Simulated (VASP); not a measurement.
# Si3P4 (Pmn2_1) in VASP: single point with r2SCAN

Aim: the single point of Si3P4 with r2SCAN.

Program: VASP 6.6.1. These are calculated values, not measurements. Logs are shortened: lines on timing, memory, paths and dates and some standing lists are left out, and cuts for length are marked.

## 1. The crystal as given

Symmetry: Pmn2_1, No. 31, orthorhombic system. Conventional cell: a = 7.211 Å, b = 6.271 Å, c = 5.989 Å, α = 90.00°, β = 90.00°, γ = 90.00°. Si (site symmetry m) has 4 P at 2.26 to 2.29 Å as nearest neighbours. Si (site symmetry 1) has 4 P at 2.26 to 2.30 Å as nearest neighbours. Around P (site symmetry m) lie 3 Si at 2.29 Å. P (site symmetry m) has 3 Si at 2.28 to 2.29 Å as nearest neighbours. Around P (site symmetry 1) lie 3 Si at 2.26 to 2.30 Å.

The cell was built by a generator and needn't be a form met in nature.

## 2. Single point, r2SCAN

The input, INCAR:

```
PREC = Accurate ; ENCUT = 520
EDIFF = 1E-6 ; ISMEAR = 0
SIGMA = 0.1 ; LREAL = F
LASPH = T ; NELM = 150
ALGO = Normal ; ISIF = 2
LWAVE = F ; LCHARG = F
METAGGA = R2SCAN ; LMIXTAU = T
KPAR = 4
```

The input, KPOINTS:

```
Automatic mesh
0
Gamma
  4 4 4
```

The input, POSCAR:

```
Si3P4
1.0
    7.2110100000      0.0000000000      0.0000000000
    0.0000000000      6.2707900000      0.0000000000
    0.0000000000      0.0000000000      5.9887800000
Si P
6 8
Direct
    0.5000000000      0.1758770000      0.5088920000
    0.7484470000      0.6630680000      0.5109190000
    0.2515530000      0.6630680000      0.5109190000
    0.0000000000      0.8241230000      0.0088920000
    0.7515530000      0.3369320000      0.0109190000
    0.2484470000      0.3369320000      0.0109190000
    0.5000000000      0.8396200000      0.3609780000
    0.0000000000      0.8504970000      0.3906820000
    0.2297210000      0.3209050000      0.3934340000
    0.7702790000      0.3209050000      0.3934340000
    0.0000000000      0.1603800000      0.8609780000
    0.5000000000      0.1495030000      0.8906820000
    0.2702790000      0.6790950000      0.8934340000
    0.7297210000      0.6790950000      0.8934340000
```

Potentials or basis: VASP PAW PBE potentials, release 64 (Si, P).

Run with:

```sh
cat potpaw_PBE.64/Si/POTCAR potpaw_PBE.64/P/POTCAR > POTCAR
mpirun -np 4 vasp_std > vasp.out
```

OUTCAR:

```text
PREC = Accurate
   ENCUT = 520
   EDIFF = 1E-6
   ISMEAR = 0
   LREAL = F
   LASPH = T
   NELM = 150
   ISIF = 2
   METAGGA = R2SCAN

 ion  position               nearest neighbor table
   1  0.500  0.176  0.509-   9 2.26  10 2.26   7 2.29  12 2.29
   2  0.748  0.663  0.511-  10 2.26   8 2.28   7 2.29  14 2.30
   3  0.252  0.663  0.511-   9 2.26   8 2.28   7 2.29  13 2.30
   4  0.000  0.824  0.009-  13 2.26  14 2.26  11 2.29   8 2.29
   5  0.752  0.337  0.011-  14 2.26  12 2.28  11 2.29  10 2.30
   6  0.248  0.337  0.011-  13 2.26  12 2.28  11 2.29   9 2.30
   7  0.500  0.840  0.361-   1 2.29   2 2.29   3 2.29
   8  0.000  0.850  0.391-   2 2.28   3 2.28   4 2.29
   9  0.230  0.321  0.393-   1 2.26   3 2.26   6 2.30
  10  0.770  0.321  0.393-   1 2.26   2 2.26   5 2.30
  11  0.000  0.160  0.861-   4 2.29   5 2.29   6 2.29
  12  0.500  0.150  0.891-   5 2.28   6 2.28   1 2.29
  13  0.270  0.679  0.893-   4 2.26   6 2.26   3 2.30
  14  0.730  0.679  0.893-   4 2.26   5 2.26   2 2.30

  LATTYP: Found a simple orthorhombic cell.
 ALAT       =     5.9887800000
 B/A-ratio  =     1.0470897245
 C/A-ratio  =     1.2040866420

  Lattice vectors:

 A1 = (   0.0000000000,   0.0000000000,  -5.9887800000)
 A2 = (   0.0000000000,   6.2707900000,   0.0000000000)
 A3 = (   7.2110100000,   0.0000000000,   0.0000000000)

Analysis of symmetry for initial positions (statically):
=====================================================================
 Subroutine PRICEL returns:
 Original cell was already a primitive cell.

 Routine SETGRP: Setting up the symmetry group for a
 simple orthorhombic supercell.

 Subroutine GETGRP returns: Found  4 space group operations
 (whereof  2 operations were pure point group operations)
 out of a pool of  8 trial point group operations.

The static configuration has the point symmetry C_1h.
 The point group associated with its full space group is C_2v.

Analysis of symmetry for dynamics (positions and initial velocities):
=====================================================================
 Subroutine PRICEL returns:
 Original cell was already a primitive cell.

 Routine SETGRP: Setting up the symmetry group for a
 simple orthorhombic supercell.

 Subroutine GETGRP returns: Found  4 space group operations
 (whereof  2 operations were pure point group operations)
[... 141 lines left out ...]
   EFERMI =   0.00;   METHOD = LEGACY
   ISMEAR =     0;   SIGMA  =   0.10  broadening in eV -4-tet -1-fermi 0-gaus
   EFERMI_NEDOS =   21; number of points for ismear=-14 and -15
   IALGO  =     38    algorithm
   IMIX   =      4    mixing-type and parameters
     AMIX     =   0.40;   BMIX     =  1.00
     AMIX_MAG =   1.60;   BMIX_MAG =  1.00
  volume/ion in A,a.u.               =      19.34       130.53
  Fermi-wavevector in a.u.,A,eV,Ry     =   1.012160  1.912705 13.938737  1.024468
  Thomas-Fermi vector in A             =   2.145253
   LORBIT       =      0    0 simple, 1 ext, 2 COOP (PROOUT), +10 PAW based schemes
   METAGGA = R2SCAN    functional components
   LHFCALC =     F    Hartree Fock is set to
   AEXX    =    0.0000 exact exchange contribution
   IVDW    =     0    specifies the selected vdW correction
   LEPSILON=     F    determine dielectric tensor
   LRPA    =     F    only Hartree local field effects (RPA)
 non-spin polarized calculation
 Gauss-broadening in eV      SIGMA  =   0.10
  energy-cutoff  :      520.00
  volume of cell :      270.81
 maximum number of plane-waves:      7322
 NGX is ok and might be reduce to    54
   NGX = 27   NGY = 23   NGZ = 23

 number of electron      63.9999999 magnetization

 Free energy of the ion-electron system (eV)
  ---------------------------------------------------
  ext. energy  EPLUGINS =         0.00000000
  ---------------------------------------------------
  free energy    TOTEN  =      -126.38564830 eV

  energy without entropy =     -126.38564828  energy(sigma->0) =     -126.38564829

 E-fermi :   6.3104     XC(G=0): -10.1231

 val. band max:        5.9742465488   @ k =   0.0000   0.0000   0.0000
 cond. band min:       6.6466390394   @ k =   0.0000   0.5000   0.0000
 fundamental gap:      0.6723924906
 Fermi energy:         6.3104455945

 k-point     1 :       0.0000    0.0000    0.0000
  band No.  band energies     occupation
      1      -8.5028      2.00000
      2      -6.6028      2.00000
      3      -6.5248      2.00000
      4      -6.3623      2.00000
      5      -5.3896      2.00000
      6      -4.9145      2.00000
[... 1021 lines left out ...]
     39       9.0902      0.00000
     40       9.0902      0.00000

 [... further k-points ...]

------------------------ aborting loop because EDIFF is reached ----------------------------------------

  FORCE on cell =-STRESS in cart. coord.  units (eV):
  Direction    XX          YY          ZZ          XY          YZ          ZX
  --------------------------------------------------------------------------------------
  -------------------------------------------------------------------------------------
  Total       -3.0961550     -3.1921216     -2.7932806      0.0000000      0.0000000      0.0000000
  in kB      -18.3179371    -18.8857093    -16.5260262      0.0000000      0.0000000      0.0000000
  external PRESSURE =     -17.9098909 kB  Pullay stress =       0.0000000 kB

 VOLUME and BASIS-vectors are now :
 -----------------------------------------------------------------------------
  energy-cutoff  :      520.00
  volume of cell :      270.81
      direct lattice vectors                 reciprocal lattice vectors
     7.211010000  0.000000000  0.000000000     0.138676829  0.000000000  0.000000000
     0.000000000  6.270790000  0.000000000     0.000000000  0.159469541  0.000000000
     0.000000000  0.000000000  5.988780000     0.000000000  0.000000000  0.166978917

 POSITION                                       TOTAL-FORCE (eV/Angst)
 -----------------------------------------------------------------------------------
      3.60550      1.10289      3.04764         0.000000     -0.064449      0.010646
      5.39706      4.15796      3.05978         0.021242      0.039501     -0.006934
      1.81395      4.15796      3.05978        -0.021242      0.039501     -0.006934
      0.00000      5.16790      0.05325         0.000000      0.064449      0.010646
      5.41946      2.11283      0.06539        -0.021242     -0.039501     -0.006934
      1.79155      2.11283      0.06539         0.021242     -0.039501     -0.006934
      3.60550      5.26508      2.16182         0.000000     -0.029851      0.253877
      0.00000      5.33329      2.33971         0.000000     -0.280774     -0.087910
      1.65652      2.01233      2.35619         0.264932      0.147047     -0.081373
      5.55449      2.01233      2.35619        -0.264932      0.147047     -0.081373
      0.00000      1.00571      5.15621         0.000000      0.029851      0.253877
      3.60550      0.93750      5.33410         0.000000      0.280774     -0.087910
      1.94898      4.25846      5.35058        -0.264932     -0.147047     -0.081373
      5.26203      4.25846      5.35058         0.264932     -0.147047     -0.081373
 -----------------------------------------------------------------------------------
    total drift:                               -0.000000      0.000000      0.000043

  FREE ENERGIE OF THE ION-ELECTRON SYSTEM (eV)
  ---------------------------------------------------
  free  energy   TOTEN  =      -126.3856483008 eV

  energy  without entropy=     -126.3856482790  energy(sigma->0) =     -126.38564829
```

OSZICAR:

```text
N       E                     dE             d eps       ncg     rms          rms(c)
DAV:   1     0.169594462295E+03    0.16959E+03   -0.26603E+04  2160   0.139E+03
DAV:   2    -0.116237296990E+03   -0.28583E+03   -0.27264E+03  2632   0.207E+02
[... 13 lines left out ...]
DAV:  16    -0.126385638223E+03   -0.38904E-04   -0.73067E-05  2584   0.481E-02    0.459E-02
DAV:  17    -0.126385635146E+03    0.30766E-05   -0.18759E-06  1776   0.732E-03    0.458E-02
DAV:  18    -0.126385629222E+03    0.59236E-05   -0.14687E-06  1584   0.614E-03    0.328E-02
DAV:  19    -0.126385645971E+03   -0.16749E-04   -0.82848E-05  2552   0.383E-02    0.484E-02
DAV:  20    -0.126385647558E+03   -0.15867E-05   -0.61186E-06  2488   0.122E-02    0.413E-02
DAV:  21    -0.126385648301E+03   -0.74315E-06   -0.94286E-07  1512   0.486E-03
   1 F= -.12638565E+03 E0= -.12638565E+03  d E =-.217567E-07
```

It took 4.7 min on 4 MPI ranks of Intel Xeon Platinum 8488C (Sapphire Rapids), shared host; peak memory 0.5 GiB.

Results:

| Property | Result |
| --- | --- |
| Free energy | -126.3856 eV |
| Pressure | -1.8 GPa |
| Largest force | 0.314 eV/Å |
| Band gap on the k mesh | 0.67 eV, indirect (least direct gap 0.94 eV) |

Forces on the atoms (eV/Å):
```
Si   0.000 -0.064  0.011
Si   0.021  0.040 -0.007
Si  -0.021  0.040 -0.007
Si   0.000  0.064  0.011
Si  -0.021 -0.040 -0.007
Si   0.021 -0.040 -0.007
P    0.000 -0.030  0.254
P    0.000 -0.281 -0.088
P    0.265  0.147 -0.081
P   -0.265  0.147 -0.081
P    0.000  0.030  0.254
P    0.000  0.281 -0.088
P   -0.265 -0.147 -0.081
P    0.265 -0.147 -0.081
```

Stress tensor (GPa, compression positive):
```
-1.83  0.00  0.00
 0.00 -1.89  0.00
 0.00  0.00 -1.65
```

Caveat: the PAW data sets were made with another functional, which shifts forces and pressure a little. A k mesh can miss the band edges.
